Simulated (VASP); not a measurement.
# CaBrCl in VASP: notebook

The runs below take CaBrCl through relaxation of the atoms, single point, with PBE+D3(BJ).

All numbers are computed with VASP 6.6.1; they aren't measurements. Logs are shortened: lines on timing, memory, paths and dates and some standing lists are left out, and cuts for length are marked.

### Step 1. The slab as given

The cell holds a slab with vacuum, 3 atoms: a = 4.139 Å, b = 4.139 Å, c = 32.000 Å, α = 90.00°, β = 90.00°, γ = 120.00°.

The cell was built by a generator and needn't be a form met in nature.

### Step 2. Relaxation of the atoms, PBE+D3(BJ) (strain along x +0.050, atoms relaxed)

File INCAR:

```
SYSTEM = CaBrCl
PREC = Accurate ; ENCUT = 520
EDIFF = 1E-7 ; ISMEAR = 0
SIGMA = 0.02 ; LREAL = .False.
LASPH = .True. ; NELM = 100
ALGO = Fast ; ISIF = 2
LWAVE = .False. ; LCHARG = .False.
LDIPOL = .True. ; IDIPOL = 3
DIPOL = 0.5 0.5 0.500 ; GGA = PE
IVDW = 12 ; IBRION = 2
NSW = 60 ; EDIFFG = -0.01
```

File KPOINTS:

```
Automatic mesh
0
Gamma
  6 6 1
  0 0 0
```

File POSCAR:

```
CaBrCl
1.0
    4.3454834885      0.0000000000      0.0000000000
   -2.1727417443      3.5840943741      0.0000000000
    0.0000000000      0.0000000000     32.0000000000
Ca Cl Br
1 1 1
Direct
    0.0000000000      0.0000000000      0.5025777637
    0.3333333333      0.6666666667      0.5456114463
    0.6666666667      0.3333333333      0.4518107900
```

Potentials or basis: VASP PAW PBE potentials, release 64 (Ca_sv, Cl, Br).

Run with:

```
$ cat potpaw_PBE.64/Ca_sv/POTCAR potpaw_PBE.64/Cl/POTCAR potpaw_PBE.64/Br/POTCAR > POTCAR
$ mpirun -np 1 vasp_std > vasp.out
```

OUTCAR:

```text
SYSTEM = CaBrCl
   PREC = Accurate
   ENCUT = 520
   EDIFF = 1E-7
   ISMEAR = 0
   LREAL = .False.
   LASPH = .True.
   NELM = 100
   ISIF = 2
   GGA = PE
   IVDW = 12
   IBRION = 2
   NSW = 60
   EDIFFG = -0.01
 IVDW          = 12

 ion  position               nearest neighbor table
   1  0.000  0.000  0.503-   2 2.76   2 2.84   2 2.84   3 2.89   3 2.96   3 2.96
   2  0.333  0.667  0.546-   1 2.76   1 2.84   1 2.84
   3  0.667  0.333  0.452-   1 2.89   1 2.96   1 2.96

  Warning from LATTYP: Monoclinic adjustment (A1->A3, A2->A1, A3->A2)!
  LATTYP: Found a base centered orthorhombic cell.
 ALAT       =     4.3454834885
 B/A-ratio  =     1.6495721977
 C/A-ratio  =     7.3639676884

  Lattice vectors:

 A1 = (   2.1727417443,  -3.5840943741,   0.0000000000)
 A2 = (   2.1727417442,   3.5840943741,   0.0000000000)
 A3 = (   0.0000000000,   0.0000000000,  32.0000000000)

Analysis of symmetry for initial positions (statically):
=====================================================================
 Subroutine PRICEL returns:
 Original cell was already a primitive cell.

 Routine SETGRP: Setting up the symmetry group for a
 base centered orthorhombic supercell.

 Subroutine GETGRP returns: Found  2 space group operations
 (whereof  2 operations were pure point group operations)
 out of a pool of  8 trial point group operations.

The static configuration has the point symmetry C_1h.

Analysis of symmetry for dynamics (positions and initial velocities):
=====================================================================
 Subroutine PRICEL returns:
 Original cell was already a primitive cell.

 Routine SETGRP: Setting up the symmetry group for a
 base centered orthorhombic supercell.

 Subroutine GETGRP returns: Found  2 space group operations
 (whereof  2 operations were pure point group operations)
 out of a pool of  8 trial point group operations.

The dynamic configuration has the point symmetry C_1h.

 Subroutine INISYM returns: Found  2 space group operations
 (whereof  2 operations are pure point group operations),
 and found     1 'primitive' translations

----------------------------------------------------------------------------------------

                                     Primitive cell

  volume of cell :     498.3879

  direct lattice vectors                    reciprocal lattice vectors
     4.345483489  0.000000000  0.000000000     0.230123990  0.139505255  0.000000000
    -2.172741744  3.584094374  0.000000000     0.000000000  0.279010510  0.000000000
     0.000000000  0.000000000 32.000000000     0.000000000  0.000000000  0.031250000

[... 80 lines left out ...]
   ISYM   =      2    0-nonsym 1-usesym 2-fastsym
   POTIM  = 0.5000    time-step for ionic-motion
   TEBEG  =    0.0;   TEEND  =   0.0 temperature during run
   PSTRESS=    0.0 pullay stress
   NELECT =      24.0000    total number of electrons
   NUPDOWN=      -1.0000    fix difference up-down
   EMIN   =  10.00;   EMAX   =-10.00  energy-range for DOS
   EFERMI =   0.00;   METHOD = LEGACY
   ISMEAR =     0;   SIGMA  =   0.02  broadening in eV -4-tet -1-fermi 0-gaus
   EFERMI_NEDOS =   21; number of points for ismear=-14 and -15
   IALGO  =     68    algorithm
   IMIX   =      4    mixing-type and parameters
     AMIX     =   0.40;   BMIX     =  1.00
     AMIX_MAG =   1.60;   BMIX_MAG =  1.00
  volume/ion in A,a.u.               =     166.13      1121.10
  Fermi-wavevector in a.u.,A,eV,Ry     =   0.595602  1.125524  4.826553  0.354742
  Thomas-Fermi vector in A             =   1.645629
   LORBIT       =      0    0 simple, 1 ext, 2 COOP (PROOUT), +10 PAW based schemes
   GGA     = PE    functional components
   LHFCALC =     F    Hartree Fock is set to
   AEXX    =    0.0000 exact exchange contribution
   IVDW    =    12    specifies the selected vdW correction
   LEPSILON=     F    determine dielectric tensor
   LRPA    =     F    only Hartree local field effects (RPA)
 conjugate gradient relaxation of ions
 non-spin polarized calculation
 RMM-DIIS sequential band-by-band and
 Gauss-broadening in eV      SIGMA  =   0.02
  energy-cutoff  :      520.00
  volume of cell :      498.39
 maximum number of plane-waves:     13474
   NGX = 17   NGY = 15   NGZ =119

 dipolmoment           0.000000      0.000000      0.000001 electrons x Angstroem

--------------------------------------- Ionic step        1  -------------------------------------------

 number of electron      24.0000000 magnetization

 Free energy of the ion-electron system (eV)
  ---------------------------------------------------
  ext. energy  EPLUGINS =         0.00000000
  ---------------------------------------------------
  free energy    TOTEN  =       -12.06560228 eV

  energy without entropy =      -12.06560228  energy(sigma->0) =      -12.06560228

------------------------ aborting loop because EDIFF is reached ----------------------------------------

 Edisp (eV)   -0.45963

 E8    (eV) :    -0.2077
[... 319 lines left out ...]
--------------------------------------- Ionic step        9  -------------------------------------------

 number of electron      24.0000002 magnetization

 dipolmoment           0.000000      0.000000     -0.026887 electrons x Angstroem

 Free energy of the ion-electron system (eV)
  ---------------------------------------------------
  ext. energy  EPLUGINS =         0.00000000
  ---------------------------------------------------
  free energy    TOTEN  =       -12.07066444 eV

  energy without entropy =      -12.07066444  energy(sigma->0) =      -12.07066444

 E-fermi :  -6.1633     XC(G=0):  -1.7440

 val. band max:       -6.2896029579   @ k =   0.0000   0.0000   0.0000
 cond. band min:      -1.0999608656   @ k =   0.5000   0.0000   0.0000
 fundamental gap:      5.1896420923
 Fermi energy:        -6.1633423424

 k-point     1 :       0.0000    0.0000    0.0000
  band No.  band energies     occupation
      1     -44.9957      2.00000
      2     -26.0556      2.00000
      3     -25.9756      2.00000
      4     -25.9713      2.00000
      5     -19.3847      2.00000
      6     -18.7060      2.00000
[... 226 lines left out ...]
      5     -19.2109      2.00000
      6     -18.6091      2.00000
[... 8 lines left out ...]
     15       0.5572      0.00000
     16       1.1281      0.00000

------------------------ aborting loop because EDIFF is reached ----------------------------------------

 vacuum level on the upper side and lower side of the slab       (xc-potential included)        -0.160         0.147

 Edisp (eV)   -0.46454

 E8    (eV) :    -0.2099

  FORCE on cell =-STRESS in cart. coord.  units (eV):
  Direction    XX          YY          ZZ          XY          YZ          ZX
  --------------------------------------------------------------------------------------
  -------------------------------------------------------------------------------------
  Total      -1.03934    -0.20728    -0.01205     0.00000     0.01324    -0.00000
  in kB      -3.34119    -0.66635    -0.03875     0.00000     0.04257    -0.00000
  external pressure =       -1.35 kB  Pullay stress =        0.00 kB
[... 18 lines left out ...]
  FREE ENERGIE OF THE ION-ELECTRON SYSTEM (eV)
  ---------------------------------------------------
  free  energy   TOTEN  =       -12.5352064534 eV

  energy  without entropy=      -12.5352064534  energy(sigma->0) =      -12.53520645

 reached required accuracy - stopping structural energy minimisation

 vacuum level on the upper side and lower side of the slab         1.133         1.445
```

OSZICAR:

```text
N       E                     dE             d eps       ncg     rms          rms(c)
DAV:   1     0.165892066578E+03    0.16589E+03   -0.92971E+03   568   0.102E+03
DAV:   2     0.143545225732E+02   -0.15154E+03   -0.14956E+03   608   0.206E+02
DAV:   3    -0.108213650822E+02   -0.25176E+02   -0.25148E+02   520   0.795E+01
[... 156 lines left out ...]
RMM:   7    -0.120706637938E+02   -0.33424E-06   -0.31416E-06   545   0.869E-03    0.205E-03
RMM:   8    -0.120706638211E+02   -0.27362E-07   -0.10224E-06   479   0.557E-03    0.400E-04
RMM:   9    -0.120706640913E+02   -0.27019E-06   -0.51783E-07   391   0.375E-03    0.634E-04
RMM:  10    -0.120706643567E+02   -0.26536E-06   -0.34571E-07   371   0.310E-03    0.152E-04
RMM:  11    -0.120706644424E+02   -0.85720E-07   -0.91273E-08   300   0.238E-03
   9 F= -.12535206E+02 E0= -.12535206E+02  d E =-.747973E-04
```

It took 13 min on 1 thread of Intel Xeon Platinum 8488C (Sapphire Rapids), shared host; peak memory 0.68 GiB.

Results:

```
Free energy                  : -12.5352 eV
Energy gained by relaxing    : 3.3 meV/atom
Ionic steps                  : 9
Largest force after relaxing : 0.009 eV/Å
Band gap on the k mesh       : 5.19 eV, indirect (least direct gap 5.34 eV)
Dispersion energy per atom   : -0.155 eV
```

Forces in eV/Å, atoms in the order of the input:
```
Ca   0.000  0.000 -0.006
Cl   0.000  0.005  0.007
Br   0.000 -0.005 -0.001
```

The path:
```csv
step,energy change (eV),largest force (eV/Å),pressure (GPa)
1,0.0000,0.1914,-0.27
2,-0.0031,0.1563,-0.24
3,-0.0089,0.0640,-0.17
4,-0.0033,0.1896,-0.01
5,-0.0097,0.0356,-0.13
6,-0.0097,0.0370,-0.13
7,-0.0099,0.0212,-0.13
8,-0.0099,0.0219,-0.13
9,-0.0100,0.0088,-0.13
```

Final structure:
```
CELL_PARAMETERS angstrom
4.34548 0.00000 0.00000
-2.17274 3.58409 0.00000
0.00000 0.00000 32.00000
ATOMIC_POSITIONS crystal
Ca 0.00008 0.00017 0.50262
Cl 0.33677 0.67354 0.54413
Br 0.66314 0.32629 0.45325
```

(Part 1 of 2 ends here.)
